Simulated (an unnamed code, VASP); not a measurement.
## TiC in two plane-wave programs

Wanted: the spread between two codes on one cell, functional and k mesh. The cell is generated by rule, not measured, and may not be a known phase. The cell is taken from a series of runs on this material, whose earlier steps may have relaxed or scaled it; both programs get it as it stands.

Program: the unnamed code. Level of theory: plane waves, with VASP 6.6.1 beside it; zone-centre phonons at PBEsol. Results are calculated unless marked as measured.

The structure was built from a prototype and need not be the compound's stable phase.

## Step 1: The starting structure

It takes space group P6_3/mmc (No. 194, hexagonal). The conventional cell has a = 3.128 Å, b = 3.128 Å, c = 4.665 Å, α = 90.00°, β = 90.00°, γ = 120.00°. Nearest to Ti lie 6 C at 2.15 Å. Nearest to C lie 6 Ti at 2.15 Å. Farther neighbours are not listed.

## Step 2: unnamed code: zone-centre phonons, PBEsol

The unnamed code runs on its default PAW (the set named soft_2) files.

Second derivatives magnify differences that forces hide, and they need a tight electronic threshold.

Input file input.yaml:

```yaml
crystal:
  lattice:
    - [3.128049965, 0.0, 0.0]
    - [-1.5640249825, 2.708970734, 0.0]
    - [0.0, 0.0, 4.665274693]
  atoms:
    - { symbol: Ti, position: [0.3333333333, 0.6666666667, 0.75] }
    - { symbol: Ti, position: [0.6666666667, 0.3333333333, 0.25] }
    - { symbol: C, position: [0.0, 0.0, 0.0] }
    - { symbol: C, position: [0.0, 0.0, 0.5] }
kpoints:
  mp_grid: { grid: [15, 15, 8] }
hamiltonian:
  xc: pbesol
scf:
  occupations: { method: methfessel_paxton, width: 0.15 }
output:
  eigenvalues: true
phonons:
  method: dfpt
```

Launch:

```bash
> dft run input.yaml --threads 4 --pin off --max-ram 7168MiB --backend cpu --events-out ev --progress --plain --runs-dir out
```

Numbers of over 12 decimals in the logs are rounded to 6 here.

Output:

```text
Engine: dft, aarch64-unknown-linux-gnu
Pseudopotentials: kind: paw
Pseudopotential: Ti, paw, valence charge 12, recommended cutoff 420 eV (normal), Ti.paw
Pseudopotential: C, paw, valence charge 4, recommended cutoff 420 eV (normal), C.paw
Functional definition: PBEsol
  exchange = pbesol_x
  correlation = pbesol_c
Crystal: 4 atoms, lattice volume = 39.533 Å³
Basis set: ecut = 420 eV, 771 PW (Γ), exchange–correlation on 48×48×64 points (8 copies of the dense FFT grid, shifted against one another)
Bands: 20, of which v1, the nominal top of the filled ones, is band 16 counted from 1 (15 counted from 0)
Symmetry: 24 space group operations
k-points: 488 of 1800 (irreducible under 2 space group operations, time reversal used)
Non-local potential: Ti, projectors of the file, l = 0: 3, l = 1: 2, l = 2: 3, l = 3: 1
Non-local potential: C, projectors of the file, l = 0: 2, l = 1: 2, l = 2: 1
PAW form: soft (Blöchl's): semilocal exchange-correlation on the pseudo side does not see the compensation charge
PAW frozen core: Ti, regenerated for the run's functional, and the local potential with it (the file was generated under x = pbe(κ = 0.804, μ = 0.219515), c = pbe(β = 0.066725))
PAW frozen core: C, regenerated for the run's functional, and the local potential with it (the file was generated under x = pbe(κ = 0.804, μ = 0.219515), c = pbe(β = 0.066725))
PAW one-centre angular grid: Ti, 590 points (default); XC on 64 Gauss nodes
PAW one-centre angular grid: C, 110 points (default); XC on 64 Gauss nodes
Initial density: superposition of atomic densities (neutral atoms: chi_scale 0, normalization atom), corrected by the library's trained network
Initial wavefunctions: pseudopotential atomic-orbital guess
Functional: x = pbesol(κ = 0.804, μ = 0.123457), c = pbesol(β = 0.046)
SCF iter   1: F=—  HF=-5444.345832 eV  |F-HF|=—  |Δ(HF+E_count)|=         —  Δρ=1.57e-2  dr2=1.28e-1  ethr=1.77e-3  ⟨swp⟩=4.8  Hψ=85309  notcnv=0
automatic band count: the SCF goes on with 24 bands, as 20 were too few: they end inside the smearing window of the response
preconditioner: auto → none  [metal: Δε(μ)=0.042 eV  Ē_g=8.165 eV  σ=0.150 eV  W_gap=0.24  n_scr=8 (ndim 8)  ℏωp=23.6 eV  f_vac=0.000  D(μ)=0.70/eV (n_scr^D=2)  sad-step TF]
SCF iter   2: F=—  HF=-5444.328775 eV  |F-HF|=—  |Δ(HF+E_count)|=   1.71e-2  S|Δr|=    0.00e0  Δρ=1.02e-2  dr2=5.76e-2  ethr=4.00e-4  ⟨swp⟩=1.0  Hψ=15616  notcnv=0
SCF iter   3: F=—  HF=-5444.316460 eV  |F-HF|=—  |Δ(HF+E_count)|=   1.23e-2  S|Δr|=    0.00e0  Δρ=9.10e-4  dr2=1.75e-4  ethr=1.80e-4  ⟨swp⟩=2.0  Hψ=14264  notcnv=0
SCF iter   4: F=—  HF=-5444.316404 eV  |F-HF|=—  |Δ(HF+E_count)|=   5.62e-5  S|Δr|=    0.00e0  Δρ=1.95e-4  dr2=5.35e-6  ethr=5.48e-7  ⟨swp⟩=2.0  Hψ=18190  notcnv=0
SCF iter   5: F=—  HF=-5444.316403 eV  |F-HF|=—  |Δ(HF+E_count)|=   6.95e-7  S|Δr|=    0.00e0  Δρ=2.01e-5  dr2=6.08e-8  ethr=1.67e-8  ⟨swp⟩=2.2  Hψ=14234  notcnv=0
SCF iter   6: F=—  HF=-5444.316403 eV  |F-HF|=—  |Δ(HF+E_count)|=   5.37e-7  S|Δr|=    0.00e0  Δρ=1.89e-6  dr2=8.45e-10  ethr=1.90e-10  ⟨swp⟩=2.6  Hψ=17382  notcnv=0  defer=2
SCF iter   7: F=—  HF=-5444.316403 eV  |F-HF|=—  |Δ(HF+E_count)|=  2.69e-10  S|Δr|=    0.00e0  Δρ=2.40e-7  dr2=1.37e-11  ethr=2.64e-12  ⟨swp⟩=2.0  Hψ=14365  notcnv=0  defer=2
SCF iter   8: F=-5444.316403 eV  HF=-5444.316403 eV  |F-HF|=9.09e-13  |Δ(HF+E_count)|=    0.00e0  S|Δr|=    0.00e0  Δρ=2.15e-8  dr2=5.14e-14  ethr=1.00e-12  ⟨swp⟩=8.6  Hψ=48116  notcnv=0
SCF 1 converged in 8 iterations: F = -5444.316403 eV  dr2 = 5.14e-14
  greatest PAW one-centre occupation: 0.999 electrons in one spin orbital (limit 2), on the Ti atom at site 1 (counted from 0), in its partial waves of l = 0
DFPT response loops at Γ: preconditioner auto → Kerker (q_TF=auto, 2.634 Å⁻¹) (partly filled bands, converged f_vac=0.000); β = 1.00, the filter's whole step (`scf.mixing.beta` (0.50) is not read by the response loops under this deck's `scf.mixing.preconditioner`; to damp them name `kerker` or `kerker_dos`, under which they read `scf.mixing.beta`, and type it under 1.00, their step now; both keys bind the ground state too); Broyden in place of MSR1
SCF converged after 8 iterations
Stability not checked: this state was not tested for a lower state beside it, because cold or Methfessel-Paxton smearing, or corrected tetrahedra, fill the levels in a way that the test cannot read (fill_not_monotonic; see scf.lower_state_search)
Free energy (F): -5444.316403 eV
Harris-Foulkes:  -5444.316403 eV  (|F-HF|=9.09e-13)
Internal energy: -5444.315969 eV  (E = F + TS)
E sigma→0 (E₀):  -5444.316295 eV
Entropy (-TS):   -0.000434 eV (-0.109 meV/atom)
Fermi energy:    15.546727 eV
--- Per-component energies (eV) ---
  E_band       = -204.075759
  E_kinetic    = 726.541852
  E_local      = -1528.130775  (includes V_loc(G=0)·N_el)
  E_nonlocal   = 67.639789
  E_hartree    = 624.459956
  E_xc         = -293.438692
  E_vxc        = -367.901425  (∫ρ·V_xc dr)
  E_paw        = -2233.251807  (= ΣΔE_a)
  E_vpaw       = -351.145384  (= ΣTr[D̂ρ^β])
  E_aug_tail   = 0.000276  (compensation charges beyond the density's cutoff)
  E_ewald      = -2808.457537
  E_core_change = 0.320970  (= ΣΔE_core)
  E_smearing   = -0.000434  (= −TS)
  E_closure    = 0.000000  (closes the sum)
  Σ components = -5444.316403   (vs F -5444.316403, Δ=0.00e0)
--- Band table (eV; the first three rows and the last of 488) ---
  k-point 0: bands = [... 12 lower, 12.1688, 14.4537, 14.4537, 16.1494, 16.1494, 16.2210, 16.2847, 16.2847, ... 4 higher]
  k-point 1: bands = [... 12 lower, 12.1916, 14.1507, 14.1507, 15.9678, 16.4147, 16.4147, 16.5111, 16.5111, ... 4 higher]
  k-point 2: bands = [... 12 lower, 12.2717, 13.6095, 13.6095, 15.2371, 16.7758, 16.7758, 17.1832, 17.1832, ... 4 higher]
  k-point 487: bands = [... 12 lower, 12.0757, 12.1409, 12.7537, 14.7365, 16.4041, 17.7054, 17.9185, 18.9286, ... 4 higher]
--- Phonons (Γ-DFPT): 4 representative perturbations + reference, on 488 of 1800 k-points (Σ response iterations 12) ---
  k mesh reduced under 2 symmetry operations, with k and −k counted as one. Each operation leaves every solved perturbation unchanged. A smaller set is not used because it would not reduce the number of displacements times k-points to solve
  ASR residual: 6.786e-6 → 0.000e0 eV/Å²; symmetrization residual: 6.153e-7 eV/Å²
  ASR residual per site (eV/Å²): 6.79e-6 6.79e-6 1.81e-6 1.81e-6
  Γ frequencies (cm⁻¹): 0.00 0.00 0.00 314.84 314.84 439.77 473.14 514.04 571.46 571.46 736.81 736.81
  non-analytic LO–TO correction: not included (Born effective charges unavailable; polar crystals: no LO–TO splitting at Γ)
```

Wall time 50 s (4 threads of Arm Neoverse V1, shared host); peak memory 1.6 GiB.

Reading the cycles: dr2 is the Hartree energy of the density residual (eV), the measure of convergence; HF is the Harris–Foulkes estimate of the energy, which meets the free energy F at convergence.

(Continued in part 2 of 3.)

[Lines on the potential files, build, host, timing and source positions are cut from VASP's logs without a mark.]

[Logs are printed without paths, hosts, clocks, repeated set-up lines and the standing remarks that a program may print on its own settings, such as how far it seeks lower states.]

[Hosts, paths, dates, database ids (printed as entryN), source tags and the programs' standing remarks are cut or masked in the printed files.]
